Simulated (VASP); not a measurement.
Here is the system:

```
CELL_PARAMETERS angstrom
      1.60046    -2.77208     0.00000
      1.60046     2.77208     0.00000
      0.00000     0.00000     5.05871
ATOMIC_POSITIONS crystal
  Hf 0.33333 0.66667 0.25000
  Hf 0.66667 0.33333 0.75000
```

The numbers are results of PBE GGA, VASP's PBE PAW potentials (set 64) (plane waves; VASP 6.6.1), not measurements. Settings: 480 eV cut-off, 12×12×8 Γ-centred mesh, first-order Methfessel-Paxton smearing of 0.10 eV, potentials Hf_pv.

Each row applies one change to this cell, which was relaxed at other settings and keeps the small stress of the first row; at a fixed cut-off the stress holds a Pulay part, so it need not integrate to ΔE exactly. Stress is in GPa, positive when the cell is compressed.

```tsv
change	ΔE (meV/atom)	σxx	σyy	σzz	largest shear component, with its sign (GPa)	largest force (eV/Å)
none	0.0	-0.03	-0.03	0.10	0.00	0.000
biaxial strain of +4.0 % in the xz plane	53.6	-9.01	-4.23	-9.00	0.00	0.084
atom 1 (Hf) moved by 0.100 Å along z	8.6	0.24	0.24	0.85	0.00	0.397
biaxial strain of -4.0 % in the xy plane	61.5	11.97	11.97	6.22	0.00	0.000
biaxial strain of +1.5 % in the yz plane	7.7	-1.82	-3.68	-3.67	0.00	0.037
atom 2 (Hf) moved by -0.150 Å along z	21.7	0.55	0.55	1.95	0.00	0.670
atom 1 (Hf) moved by -0.200 Å along x	20.3	-0.15	-0.61	0.53	-1.87	0.410
```

Failed runs are left out, and for metals the shear rows, which the mesh's noise covers.

The compound is Hf in the hcp structure.
